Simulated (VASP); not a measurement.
# SrCrS3 (Pm-3m) in VASP: single point with LDA

Aim: the single point of SrCrS3 with LDA.

Program: VASP 6.6.1. These are calculated values, not measurements. Logs are shortened: lines on timing, memory, paths and dates and some standing lists are left out, and cuts for length are marked.

## (1) The cell of the first run

It takes space group Pm-3m (No. 221, cubic). Conventional cell: a = 4.511 Å, b = 4.511 Å, c = 4.511 Å, α = 90.00°, β = 90.00°, γ = 90.00°. Sr (site symmetry m-3m) has 12 S at 3.19 Å and 8 Cr at 3.91 Å within 4.2 Å. Within 3.0 Å of Cr (site symmetry m-3m) lie 6 S at 2.26 Å. Within 3.0 Å of S (site symmetry 4/mmm) lie 2 Cr at 2.26 Å.

## (2) Single point, LDA

INCAR reads:

```
SYSTEM = SrCrS3
ALGO = Normal
EDIFF = 1E-6
ENCUT = 520
ISIF = 2
ISMEAR = 0
LASPH = .TRUE.
LCHARG = .FALSE.
LREAL = .FALSE.
LWAVE = .FALSE.
NBANDS = 28
NELM = 80
PREC = Accurate
SIGMA = 0.08
```

KPOINTS reads:

```
k-points
0
G
  6 6 6
  0 0 0
```

POSCAR reads:

```
SrCrS3
1.0
    0.0000000000     -4.5112352600      0.0000000000
    0.0000000000      0.0000000000      4.5112352600
   -4.5112352600      0.0000000000      0.0000000000
Sr Cr S
1 1 3
Direct
    0.0000000000      0.0000000000      0.0000000000
    0.5000000000      0.5000000000      0.5000000000
    0.5000000000      0.5000000000      0.0000000000
    0.5000000000      0.0000000000      0.5000000000
    0.0000000000      0.5000000000      0.5000000000
```

Potentials or basis: VASP PAW LDA potentials, release 64 (Sr_sv, Cr_pv, S).

Run with:

```bash
$ cat potpaw_LDA.64/Sr_sv/POTCAR potpaw_LDA.64/Cr_pv/POTCAR potpaw_LDA.64/S/POTCAR > POTCAR
$ mpirun -np 1 vasp_std > vasp.out
```

OUTCAR:

```text
SYSTEM = SrCrS3
   EDIFF = 1E-6
   ENCUT = 520
   ISIF = 2
   ISMEAR = 0
   LASPH = .TRUE.
   LREAL = .FALSE.
   NELM = 80
   PREC = Accurate

 ion  position               nearest neighbor table
   1  0.000  0.000  0.000-   3 3.19   4 3.19   5 3.19   4 3.19   5 3.19   3 3.19   5 3.19   5 3.19
                             3 3.19   4 3.19   4 3.19   3 3.19   2 3.91   2 3.91   2 3.91   2 3.91
   2  0.500  0.500  0.500-   3 2.26   4 2.26   5 2.26   3 2.26   4 2.26   5 2.26   1 3.91   1 3.91
                             1 3.91   1 3.91   1 3.91   1 3.91   1 3.91   1 3.91
   3  0.500  0.500  0.000-   2 2.26   2 2.26   1 3.19   1 3.19   1 3.19   1 3.19
   4  0.500  0.000  0.500-   2 2.26   2 2.26   1 3.19   1 3.19   1 3.19   1 3.19
   5  0.000  0.500  0.500-   2 2.26   2 2.26   1 3.19   1 3.19   1 3.19   1 3.19

  LATTYP: Found a simple cubic cell.
 ALAT       =     4.5112352600

  Lattice vectors:

 A1 = (   0.0000000000,  -4.5112352600,   0.0000000000)
 A2 = (   0.0000000000,   0.0000000000,   4.5112352600)
 A3 = (  -4.5112352600,   0.0000000000,   0.0000000000)

Analysis of symmetry for initial positions (statically):
=====================================================================
 Subroutine PRICEL returns:
 Original cell was already a primitive cell.

 Routine SETGRP: Setting up the symmetry group for a
 simple cubic supercell.

 Subroutine GETGRP returns: Found 48 space group operations
 (whereof 48 operations were pure point group operations)
 out of a pool of 48 trial point group operations.

The static configuration has the point symmetry O_h .

Analysis of symmetry for dynamics (positions and initial velocities):
=====================================================================
 Subroutine PRICEL returns:
 Original cell was already a primitive cell.

 Routine SETGRP: Setting up the symmetry group for a
 simple cubic supercell.

 Subroutine GETGRP returns: Found 48 space group operations
 (whereof 48 operations were pure point group operations)
 out of a pool of 48 trial point group operations.

The dynamic configuration has the point symmetry O_h .

 Subroutine INISYM returns: Found 48 space group operations
 (whereof 48 operations are pure point group operations),
 and found     1 'primitive' translations

----------------------------------------------------------------------------------------

                                     Primitive cell
[... 92 lines left out ...]
   EDIFF  = 0.1E-05   stopping-criterion for ELM
   LREAL  =      F    real-space projection
   EDIFFG = 0.1E-04   stopping-criterion for IOM
   NSW    =      0    number of steps for IOM
   IBRION =     -1    ionic relax: 0-MD 1-quasi-New 2-CG
   NFREE  =      0    steps in history (QN), initial steepest desc. (CG)
   ISIF   =      2    stress and relaxation
   ISYM   =      2    0-nonsym 1-usesym 2-fastsym
   POTIM  = 0.5000    time-step for ionic-motion
   TEBEG  =    0.0;   TEEND  =   0.0 temperature during run
   PSTRESS=    0.0 pullay stress
   NELECT =      40.0000    total number of electrons
   NUPDOWN=      -1.0000    fix difference up-down
   EMIN   =  10.00;   EMAX   =-10.00  energy-range for DOS
   EFERMI =   0.00;   METHOD = LEGACY
   ISMEAR =     0;   SIGMA  =   0.08  broadening in eV -4-tet -1-fermi 0-gaus
   EFERMI_NEDOS =   21; number of points for ismear=-14 and -15
   IALGO  =     38    algorithm
   IMIX   =      4    mixing-type and parameters
     AMIX     =   0.40;   BMIX     =  1.00
     AMIX_MAG =   1.60;   BMIX_MAG =  1.00
  volume/ion in A,a.u.               =      18.36       123.91
  Fermi-wavevector in a.u.,A,eV,Ry     =   1.241079  2.345299 20.956735  1.540277
  Thomas-Fermi vector in A             =   2.375492
   LORBIT       =      0    0 simple, 1 ext, 2 COOP (PROOUT), +10 PAW based schemes
   GGA     = CA    functional components
   LHFCALC =     F    Hartree Fock is set to
   AEXX    =    0.0000 exact exchange contribution
   IVDW    =     0    specifies the selected vdW correction
   LEPSILON=     F    determine dielectric tensor
   LRPA    =     F    only Hartree local field effects (RPA)
 non-spin polarized calculation
 Gauss-broadening in eV      SIGMA  =   0.08
  energy-cutoff  :      520.00
  volume of cell :       91.81
 maximum number of plane-waves:      2517
 NGX is ok and might be reduce to    36
   NGX = 17   NGY = 17   NGZ = 17

 number of electron      39.9999997 magnetization

 Free energy of the ion-electron system (eV)
  ---------------------------------------------------
  ext. energy  EPLUGINS =         0.00000000
  ---------------------------------------------------
  free energy    TOTEN  =       -31.38349575 eV

  energy without entropy =      -31.35867920  energy(sigma->0) =      -31.37108748

 E-fermi :   6.0222     XC(G=0): -10.8425

 val. band max:        6.0154126227   @ k =   0.5000   0.5000   0.1667
 cond. band min:       6.0408954162   @ k =   0.3333   0.1667   0.1667
 fundamental gap:      0.0254827935
 Fermi energy:         6.0221612811

 k-point     1 :       0.0000    0.0000    0.0000
  band No.  band energies     occupation
      1     -37.4331      2.00000
      2     -37.4331      2.00000
      3     -37.4331      2.00000
      4     -28.8077      2.00000
      5     -10.9351      2.00000
      6     -10.9351      2.00000
[... 609 lines left out ...]
     27      10.8305      0.00000
     28      10.8305      0.00000

------------------------ aborting loop because EDIFF is reached ----------------------------------------

  FORCE on cell =-STRESS in cart. coord.  units (eV):
  Direction    XX          YY          ZZ          XY          YZ          ZX
  --------------------------------------------------------------------------------------
  -------------------------------------------------------------------------------------
  Total        0.1187475      0.1187475      0.1187475      0.0000000     -0.0000000      0.0000000
  in kB        2.0722805      2.0722805      2.0722805      0.0000000     -0.0000000      0.0000000
  external PRESSURE =       2.0722805 kB  Pullay stress =       0.0000000 kB

 VOLUME and BASIS-vectors are now :
 -----------------------------------------------------------------------------
  energy-cutoff  :      520.00
  volume of cell :       91.81
      direct lattice vectors                 reciprocal lattice vectors
     0.000000000 -4.511235260  0.000000000     0.000000000 -0.221668776  0.000000000
     0.000000000  0.000000000  4.511235260     0.000000000  0.000000000  0.221668776
    -4.511235260  0.000000000  0.000000000    -0.221668776  0.000000000  0.000000000

 POSITION                                       TOTAL-FORCE (eV/Angst)
 -----------------------------------------------------------------------------------
      0.00000      0.00000      0.00000         0.000000      0.000000      0.000000
     -2.25562     -2.25562      2.25562         0.000000      0.000000      0.000000
      0.00000     -2.25562      2.25562         0.000000      0.000000      0.000000
     -2.25562     -2.25562      0.00000         0.000000      0.000000      0.000000
     -2.25562      0.00000      2.25562         0.000000      0.000000      0.000000
 -----------------------------------------------------------------------------------
    total drift:                               -0.000000     -0.000000      0.000000

  FREE ENERGIE OF THE ION-ELECTRON SYSTEM (eV)
  ---------------------------------------------------
  free  energy   TOTEN  =       -31.3834957539 eV

  energy  without entropy=      -31.3586792048  energy(sigma->0) =      -31.37108748
```

OSZICAR:

```text
N       E                     dE             d eps       ncg     rms          rms(c)
DAV:   1     0.322518773332E+03    0.32252E+03   -0.20418E+04  1120   0.139E+03
DAV:   2    -0.931680325681E+01   -0.33184E+03   -0.32164E+03  1232   0.346E+02
DAV:   3    -0.354897729120E+02   -0.26173E+02   -0.25369E+02  1412   0.917E+01
DAV:   4    -0.364182168401E+02   -0.92844E+00   -0.92452E+00  1752   0.156E+01
DAV:   5    -0.364386967548E+02   -0.20480E-01   -0.20472E-01  1552   0.208E+00    0.249E+01
DAV:   6    -0.494904981874E+02   -0.13052E+02   -0.21585E+02  1328   0.654E+01    0.462E+01
DAV:   7    -0.318269273269E+02    0.17664E+02   -0.71667E+01  1244   0.802E+01    0.132E+01
DAV:   8    -0.314171868879E+02    0.40974E+00   -0.50233E+00  1256   0.119E+01    0.446E+00
DAV:   9    -0.313940185712E+02    0.23168E-01   -0.41163E-01  1628   0.325E+00    0.244E+00
DAV:  10    -0.314072186138E+02   -0.13200E-01   -0.23741E-01  1440   0.278E+00    0.166E+00
DAV:  11    -0.313847099316E+02    0.22509E-01   -0.12728E-01  1428   0.223E+00    0.496E-01
DAV:  12    -0.313840273083E+02    0.68262E-03   -0.13757E-02  1520   0.729E-01    0.248E-01
DAV:  13    -0.313834943093E+02    0.53300E-03   -0.21673E-03  1500   0.284E-01    0.225E-02
DAV:  14    -0.313834990305E+02   -0.47212E-05   -0.51234E-05  1516   0.364E-02    0.253E-02
DAV:  15    -0.313834956720E+02    0.33585E-05   -0.10775E-05  1324   0.192E-02    0.828E-03
DAV:  16    -0.313834957539E+02   -0.81911E-07   -0.80231E-07   980   0.611E-03
   1 F= -.31383496E+02 E0= -.31371087E+02  d E =-.248165E-01
```

stdout:

```text
POSCAR found type information on POSCAR SrCrS
 POSCAR found :  3 types and       5 ions
 scaLAPACK will be used
 LDA part: xc-table for (Slater(with rela. corr.)+CA(PZ))
 , standard interpolation
 POSCAR, INCAR and KPOINTS ok, starting setup
 FFT: planning ... GRIDC
 FFT: planning ... GRID_SOFT
 FFT: planning ... GRID
 WAVECAR not read
 entering main loop
```

Run time: 56 s. Hardware: 1 thread of AMD EPYC 7R43 (Zen 3), shared host; peak memory 0.16 GiB.

Results:

```
Free energy            : -31.3835 eV
Pressure               : 0.2 GPa
Band gap on the k mesh : zero (band 20 reaches 6.44 eV, above the bottom of band 21 at 5.49 eV)
```

Caveat: the run has no spin polarisation. With open d or f shells a metallic result of LDA can be an artefact of self-interaction; +U or a hybrid may open a gap.
